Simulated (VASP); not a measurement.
Method: optB86b-vdW, VASP's PBE PAW potentials (set 64) (plane waves; VASP).

VASP ran on this input.

POSCAR:
```
Cr
1
    2.8254841228    -0.0000000000     0.0000000000
   -0.0000000000     2.8254841228    -0.0000000000
    0.0000000000    -0.0000000000     2.8254841228
Cr
2
Direct
  1.0000000000   1.0000000000   1.0000000000
  0.5000000000   0.5000000000   0.5000000000
```

### KPOINTS
```
K-points
0
G
12 12 12
0 0 0
```

### INCAR
```
# general
SYSTEM   = Cr
PREC     = Accurate
ENCUT    = 520
LREAL    = .FALSE.
LASPH    = .TRUE.

# electronic loop
EDIFF    = 1E-6
NELM     = 100   # most electronic steps
ALGO     = Normal
LMAXMIX  = 4

# smearing
ISMEAR   = 1
SIGMA    = 0.1

# functional
GGA      = MK
LUSE_VDW = .TRUE.
AGGAC    = 0.0
PARAM1   = 0.1234
PARAM2   = 1.0

# ions
IBRION   = 2
NSW      = 60
ISIF     = 3   # ions, shape and volume
EDIFFG   = -0.01   # ionic stop

# output
LWAVE    = .FALSE.
LCHARG   = .FALSE.
```

POTCAR, in this order: Cr_pv (PBE.64 set). Program: vasp_std.

### Question
What does the run give for the energy per atom (σ→0), volume per atom, band gap (on the k-mesh)?

### Answer

The energy per atom (σ→0) is -6.726 eV/atom, the band gap (on the k-mesh) comes out as none (metal, semimetal or under 0.01 eV) and the volume per atom comes out as 11.27 Å³/atom.

**OSZICAR**
```
...
   2 F= -.13451184E+02 E0= -.13451235E+02  d E =0.597935E-04
       N       E                     dE             d eps       ncg     rms          rms(c)
DAV:   1    -0.134525482000E+02   -0.13635E-02   -0.27847E-02  2816   0.252E+00    0.307E-01
DAV:   2    -0.134512928063E+02    0.12554E-02   -0.87497E-03  2840   0.105E+00    0.552E-02
DAV:   3    -0.134512635918E+02    0.29215E-04   -0.12018E-04  2752   0.145E-01    0.293E-02
DAV:   4    -0.134512546496E+02    0.89422E-05   -0.22638E-05  2824   0.614E-02    0.550E-03
DAV:   5    -0.134512547907E+02   -0.14113E-06   -0.47619E-06  2776   0.264E-02
   3 F= -.13451255E+02 E0= -.13451304E+02  d E =-.112270E-04
```

The crystal is non-magnetic bcc Cr in its two-atom cubic cell, without the antiferromagnetic order of real chromium. This run relaxes it. Symmetry was kept, so distortions that lower it aren't found. The start is the result of an earlier pass. The run is not spin-polarised, so no magnetic state was tried.
